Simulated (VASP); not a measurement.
# LuAs (I-4m2) in VASP: settings compared

One crystal, LuAs, is run at these levels: r2SCAN, PBE; tasks: single point.

Program: VASP 6.6.1. These are calculated values, not measurements. Logs are shortened: lines on timing, memory, paths and dates and some standing lists are left out, and cuts for length are marked.

## (1) The cell of the first run

The structure is tetragonal, space group I-4m2 (No. 119). Conventional cell: a = 4.462 Å, b = 4.462 Å, c = 5.935 Å, α = 90.00°, β = 90.00°, γ = 90.00°. Lu (site symmetry -4m2) has 4 As at 2.68 Å as nearest neighbours. As (site symmetry -4m2) has 4 Lu at 2.68 Å as nearest neighbours.

The cell was built by a generator and needn't be a form met in nature.

## (2) Single point, r2SCAN (uniaxial_z strain -6.0%)

File POSCAR:

```
LuAs
1.0
    0.0000000000      3.1553796754      2.9673190468
    3.1553796754      0.0000000000      2.9673190468
    3.1553796754      3.1553796754      0.0000000000
Lu As
1 1
Direct
    0.0000000000      0.0000000000      0.0000000000
    0.2500000000      0.2500000000      0.2500000000
```

File INCAR.step1:

```
  ALGO = Normal
  EDIFF = 1E-4
  ENCUT = 520
  GGA = PE
  ISMEAR = 0
  LASPH = T
  LCHARG = F
  LREAL = F
  LWAVE = T
  NBANDS = 22
  NELM = 100
  PREC = Accurate
  SIGMA = 0.01
```

File INCAR.step2:

```
  ALGO = Normal
  EDIFF = 1E-7
  ENCUT = 520
  ISIF = 2
  ISMEAR = 0
  ISTART = 1
  LASPH = T
  LCHARG = F
  LMIXTAU = T
  LREAL = F
  LWAVE = F
  METAGGA = R2SCAN
  NBANDS = 22
  NELM = 100
  PREC = Accurate
  SIGMA = 0.01
```

File KPOINTS:

```
k-points
0
Gamma
  8 8 8
```

Potentials or basis: VASP PAW PBE potentials, release 64 (Lu, As).

Run with:

```
$ cat potpaw_PBE.64/Lu/POTCAR potpaw_PBE.64/As/POTCAR > POTCAR
$ cp INCAR.step1 INCAR
$ mpirun -np 1 vasp_std > vasp.out
$ cp INCAR.step2 INCAR
$ mpirun -np 1 vasp_std > vasp.out
```

OUTCAR:

```text
EDIFF = 1E-7
   ENCUT = 520
   ISIF = 2
   ISMEAR = 0
   ISTART = 1
   LASPH = T
   LREAL = F
   METAGGA = R2SCAN
   NELM = 100
   PREC = Accurate

 ion  position               nearest neighbor table
   1  0.000  0.000  0.000-   2 2.68   2 2.68   2 2.68   2 2.68
   2  0.250  0.250  0.250-   1 2.68   1 2.68   1 2.68   1 2.68

  LATTYP: Found a body centered tetragonal cell.
 ALAT       =     4.4623807314
 C/A-ratio  =     1.3299264341

  Lattice vectors:

 A1 = (   0.0000000000,  -3.1553796754,  -2.9673190468)
 A2 = (   0.0000000000,   3.1553796754,  -2.9673190468)
 A3 = (   3.1553796754,   0.0000000000,   2.9673190468)

Analysis of symmetry for initial positions (statically):
=====================================================================
 Subroutine PRICEL returns:
 Original cell was already a primitive cell.

 Routine SETGRP: Setting up the symmetry group for a
 body centered tetragonal supercell.

 Subroutine GETGRP returns: Found  8 space group operations
 (whereof  8 operations were pure point group operations)
 out of a pool of 16 trial point group operations.

The static configuration has the point symmetry D_2d.

Analysis of symmetry for dynamics (positions and initial velocities):
=====================================================================
 Subroutine PRICEL returns:
 Original cell was already a primitive cell.

 Routine SETGRP: Setting up the symmetry group for a
 body centered tetragonal supercell.

 Subroutine GETGRP returns: Found  8 space group operations
 (whereof  8 operations were pure point group operations)
 out of a pool of 16 trial point group operations.

The dynamic configuration has the point symmetry D_2d.

 Subroutine INISYM returns: Found  8 space group operations
 (whereof  8 operations are pure point group operations),
 and found     1 'primitive' translations

----------------------------------------------------------------------------------------

                                     Primitive cell

  volume of cell :      59.0878

  direct lattice vectors                    reciprocal lattice vectors
     0.000000000  3.155379675  2.967319047    -0.158459536  0.158459536  0.168502272
     3.155379675  0.000000000  2.967319047     0.158459536 -0.158459536  0.168502272
     3.155379675  3.155379675  0.000000000     0.158459536  0.158459536 -0.168502272

  length of vectors
     4.331443549  4.331443549  4.462380731     0.280378075  0.280378075  0.280378075

  position of ions in fractional coordinates (direct lattice)
     0.000000000  0.000000000  0.000000000
     0.250000000  0.250000000  0.250000000

  ion indices of the primitive-cell ions
   primitive index   ion index
                 1           1
                 2           2

----------------------------------------------------------------------------------------

 KPOINTS: k-points

Automatic generation of k-mesh.
 Grid dimensions read from file:
 generate k-points for:    8    8    8

 Generating k-lattice:

  Cartesian coordinates                     Fractional coordinates (reciprocal lattice)
    -0.019807442  0.019807442  0.021062784     0.125000000  0.000000000  0.000000000
     0.019807442 -0.019807442  0.021062784     0.000000000  0.125000000  0.000000000
     0.019807442  0.019807442 -0.021062784     0.000000000  0.000000000  0.125000000

  Length of vectors
     0.035047259  0.035047259  0.035047259

  Shift w.r.t. Gamma in fractional coordinates (k-lattice)
     0.000000000  0.000000000  0.000000000

 Subroutine IBZKPT returns following result:
 ===========================================

 Found     59 irreducible k-points:

 Following reciprocal coordinates:
            Coordinates               Weight
  0.000000  0.000000  0.000000      1.000000
  0.125000  0.000000  0.000000      8.000000
  0.250000  0.000000  0.000000      8.000000
  0.375000  0.000000  0.000000      8.000000
  0.500000  0.000000  0.000000      4.000000
  0.125000  0.125000  0.000000      2.000000
[... 16 lines left out ...]
  0.250000  0.000000  0.125000     16.000000
  0.375000  0.000000  0.125000     16.000000
 [... further k-points ...]
   k-points           NKPTS =     59   k-points in BZ     NKDIM =     59   number of bands    NBANDS=     22
   number of dos      NEDOS =    301   number of ions     NIONS =      2
   total plane-waves  NPLWV =  36864
   dimension x,y,z NGX =    32 NGY =   32 NGZ =   36
   dimension x,y,z NGXF=    64 NGYF=   64 NGZF=   72
   ions per type =               1   1
   NGX,Y,Z   is equivalent  to a cutoff of  12.28, 12.28, 13.41 a.u.
   NGXF,Y,Z  is equivalent  to a cutoff of  24.56, 24.56, 26.82 a.u.
 SYSTEM =  unknown system
   PREC   = accura    normal or accurate (medium, high low for compatibility)
   ISTART =      1    job   : 0-new  1-cont  2-samecut
   ICHARG =      0    charge: 1-file 2-atom 10-const
   ISPIN  =      1    spin polarized calculation?
   LNONCOLLINEAR =      F non collinear calculations
   LSORBIT =      F    spin-orbit coupling
   LASPH  =      T    aspherical Exc in radial PAW
   ENCUT  =  520.0 eV  38.22 Ry    6.18 a.u.   8.05  8.05  8.30*2*pi/ulx,y,z
   NELM   =    100;   NELMIN=  2; NELMDL=  0     # of ELM steps
   EDIFF  = 0.1E-06   stopping-criterion for ELM
   LREAL  =      F    real-space projection
   EDIFFG = 0.1E-05   stopping-criterion for IOM
   NSW    =      0    number of steps for IOM
   IBRION =     -1    ionic relax: 0-MD 1-quasi-New 2-CG
   NFREE  =      0    steps in history (QN), initial steepest desc. (CG)
   ISIF   =      2    stress and relaxation
   ISYM   =      2    0-nonsym 1-usesym 2-fastsym
   POTIM  = 0.5000    time-step for ionic-motion
   TEBEG  =    0.0;   TEEND  =   0.0 temperature during run
   PSTRESS=    0.0 pullay stress
   NELECT =      30.0000    total number of electrons
   NUPDOWN=      -1.0000    fix difference up-down
   EMIN   =  10.00;   EMAX   =-10.00  energy-range for DOS
   EFERMI =   0.00;   METHOD = LEGACY
   ISMEAR =     0;   SIGMA  =   0.01  broadening in eV -4-tet -1-fermi 0-gaus
   EFERMI_NEDOS =   21; number of points for ismear=-14 and -15
   IALGO  =     38    algorithm
   IMIX   =      4    mixing-type and parameters
     AMIX     =   0.40;   BMIX     =  1.00
     AMIX_MAG =   1.60;   BMIX_MAG =  1.00
  volume/ion in A,a.u.               =      29.54       199.37
  Fermi-wavevector in a.u.,A,eV,Ry     =   1.306019  2.468018 23.207254  1.705685
  Thomas-Fermi vector in A             =   2.436849
   LORBIT       =      0    0 simple, 1 ext, 2 COOP (PROOUT), +10 PAW based schemes
   METAGGA = R2SCAN    functional components
   LHFCALC =     F    Hartree Fock is set to
   AEXX    =    0.0000 exact exchange contribution
   IVDW    =     0    specifies the selected vdW correction
   LEPSILON=     F    determine dielectric tensor
   LRPA    =     F    only Hartree local field effects (RPA)
 non-spin polarized calculation
 Gauss-broadening in eV      SIGMA  =   0.01
  energy-cutoff  :      520.00
  volume of cell :       59.09
 maximum number of plane-waves:      1607
   NGX = 17   NGY = 17   NGZ = 17

 number of electron      29.9999996 magnetization

 Free energy of the ion-electron system (eV)
  ---------------------------------------------------
  ext. energy  EPLUGINS =         0.00000000
  ---------------------------------------------------
  free energy    TOTEN  =       -55.06104927 eV

  energy without entropy =      -55.06104927  energy(sigma->0) =      -55.06104927

 E-fermi :   0.9259     XC(G=0):  -9.8194

 val. band max:        0.8588923996   @ k =   0.5000   0.0000   0.5000
 cond. band min:       2.5748303616   @ k =   0.5000   0.0000   0.5000
 fundamental gap:      1.7159379620
 Fermi energy:         0.9259156765

 k-point     1 :       0.0000    0.0000    0.0000
  band No.  band energies     occupation
      1     -56.0118      2.00000
      2     -26.0498      2.00000
      3     -26.0230      2.00000
      4     -26.0229      2.00000
      5      -9.2434      2.00000
      6      -3.2103      2.00000
[... 14 lines left out ...]
     21       9.2600      0.00000
     22      10.5379      0.00000

 k-point     2 :       0.1250    0.0000    0.0000
  band No.  band energies     occupation
      1     -56.0116      2.00000
      2     -26.0548      2.00000
      3     -26.0286      2.00000
      4     -26.0247      2.00000
      5      -9.1322      2.00000
      6      -3.2113      2.00000
[... 14 lines left out ...]
     21       9.1761      0.00000
     22       9.8478      0.00000

 k-point     3 :       0.2500    0.0000    0.0000
  band No.  band energies     occupation
      1     -56.0112      2.00000
      2     -26.0717      2.00000
      3     -26.0373      2.00000
      4     -26.0288      2.00000
      5      -8.8519      2.00000
      6      -3.2127      2.00000
[... 14 lines left out ...]
     21       8.6835      0.00000
     22       9.2145      0.00000

 k-point     4 :       0.3750    0.0000    0.0000
  band No.  band energies     occupation
      1     -56.0107      2.00000
      2     -26.0923      2.00000
      3     -26.0422      2.00000
      4     -26.0330      2.00000
      5      -8.5525      2.00000
      6      -3.2124      2.00000
[... 14 lines left out ...]
     21       7.7071      0.00000
     22      10.2196      0.00000

 k-point     5 :       0.5000    0.0000    0.0000
  band No.  band energies     occupation
      1     -56.0106      2.00000
      2     -26.1013      2.00000
      3     -26.0438      2.00000
      4     -26.0347      2.00000
      5      -8.4220      2.00000
      6      -3.2109      2.00000
[... 417 lines left out ...]
 k-point    22 :       0.1250    0.0000    0.1250
  band No.  band energies     occupation
      1     -56.0116      2.00000
      2     -26.0534      2.00000
      3     -26.0328      2.00000
      4     -26.0254      2.00000
      5      -9.0979      2.00000
      6      -3.2107      2.00000
[... 14 lines left out ...]
     21       9.0068      0.00000
     22       9.4067      0.00000

 k-point    23 :       0.2500    0.0000    0.1250
  band No.  band energies     occupation
      1     -56.0112      2.00000
      2     -26.0637      2.00000
      3     -26.0426      2.00000
      4     -26.0290      2.00000
      5      -8.8748      2.00000
      6      -3.2129      2.00000
[... 14 lines left out ...]
     21       8.7798      0.00000
     22       9.7875      0.00000

 k-point    24 :       0.3750    0.0000    0.1250
  band No.  band energies     occupation
      1     -56.0108      2.00000
      2     -26.0836      2.00000
      3     -26.0474      2.00000
      4     -26.0339      2.00000
      5      -8.5780      2.00000
      6      -3.2174      2.00000
[... 14 lines left out ...]
     21       8.3801      0.00000
     22      10.0599      0.00000

 [... further k-points ...]
[... 5 lines left out ...]
  --------------------------------------------------------------------------------------
  -------------------------------------------------------------------------------------
  Total        1.5230309      1.5230309      1.4977682      0.0000000     -0.0000000      0.0000000
  in kB       41.2973132     41.2973132     40.6123101      0.0000000     -0.0000000      0.0000000
  external PRESSURE =      41.0689788 kB  Pullay stress =       0.0000000 kB

 VOLUME and BASIS-vectors are now :
 -----------------------------------------------------------------------------
  energy-cutoff  :      520.00
  volume of cell :       59.09
      direct lattice vectors                 reciprocal lattice vectors
     0.000000000  3.155379675  2.967319047    -0.158459536  0.158459536  0.168502272
     3.155379675  0.000000000  2.967319047     0.158459536 -0.158459536  0.168502272
     3.155379675  3.155379675  0.000000000     0.158459536  0.158459536 -0.168502272

 POSITION                                       TOTAL-FORCE (eV/Angst)
 -----------------------------------------------------------------------------------
      0.00000      0.00000      0.00000         0.000000     -0.000000     -0.000000
      1.57769      1.57769      1.48366         0.000000      0.000000      0.000000
 -----------------------------------------------------------------------------------
    total drift:                               -0.000004     -0.000004      0.000012

  FREE ENERGIE OF THE ION-ELECTRON SYSTEM (eV)
  ---------------------------------------------------
  free  energy   TOTEN  =       -55.0610492718 eV

  energy  without entropy=      -55.0610492718  energy(sigma->0) =      -55.06104927
```

It took 2.5 min on 1 thread of Intel Xeon Platinum 8559C (Emerald Rapids), shared host; peak memory 0.25 GiB.

Results:

- Free energy: -55.0610 eV
- Pressure: 4.1 GPa
- Band gap on the k mesh: 1.72 eV, direct

Levels at points of the mesh, in eV from the valence-band top:
| k point | band 11 | band 12 | band 13 | band 14 | band 15 | band 16 | band 17 | band 18 | band 19 | band 20 |
| --- | --- | --- | --- | --- | --- | --- | --- | --- | --- | --- |
| (0.00, 0.00, 0.00) | -4.03 | -4.03 | -0.88 | -0.88 | -0.79 | 3.26 | 3.85 | 4.35 | 7.96 | 7.96 |
| (0.50, 0.00, 0.00) | -4.04 | -4.03 | -2.39 | -0.68 | -0.41 | 3.93 | 4.49 | 4.51 | 5.63 | 5.98 |
| (0.50, 0.50, 0.00) | -4.03 | -4.03 | -2.50 | -0.30 | -0.30 | 1.88 | 3.62 | 5.33 | 5.33 | 5.34 |
| (0.50, 0.00, 0.50) | -4.04 | -4.02 | -2.69 | -0.09 | 0.00 | 1.72 | 3.63 | 5.24 | 5.32 | 5.38 |

Caveat: the PAW data sets were made with another functional, which shifts forces and pressure a little; spin-orbit coupling is left out, which moves the levels of the heavy elements.

(Part 1 of 2 ends here.)
